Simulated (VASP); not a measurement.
```yaml
crystal:
  lattice:
    - [-0.01663, 3.32622, 3.32622]
    - [3.30959, 0.00000, 3.30959]
    - [3.32622, 3.32622, -0.01663]
  atoms:
    - { symbol: Sn, position: [0.00000, 0.00000, 0.00000] }
    - { symbol: Sn, position: [0.25000, 0.25000, 0.25000] }
```

Method: PBE GGA, VASP's PBE PAW potentials (set 64) (plane waves; VASP). Numerical set-up: 480 eV cut-off, 10×10×10 Γ-centred mesh, first-order Methfessel-Paxton smearing of 0.10 eV, potentials Sn_d.

Which forces act on the atoms, in eV/Å?

| atom | Fx | Fy | Fz |
|---|---|---|---|
| Sn1 | 0.000 | -0.077 | 0.000 |
| Sn2 | 0.000 | 0.077 | 0.000 |

Give the stress tensor in GPa (positive for a compressed cell).

```
0.03  0.00  0.41
0.00  0.03  0.00
0.41  0.00  0.03
```
The pressure is its mean diagonal, 0.03 GPa.

The compound is Sn in the diamond structure, grey tin, stable below 13 °C. This cell was strained or had an atom moved on purpose.
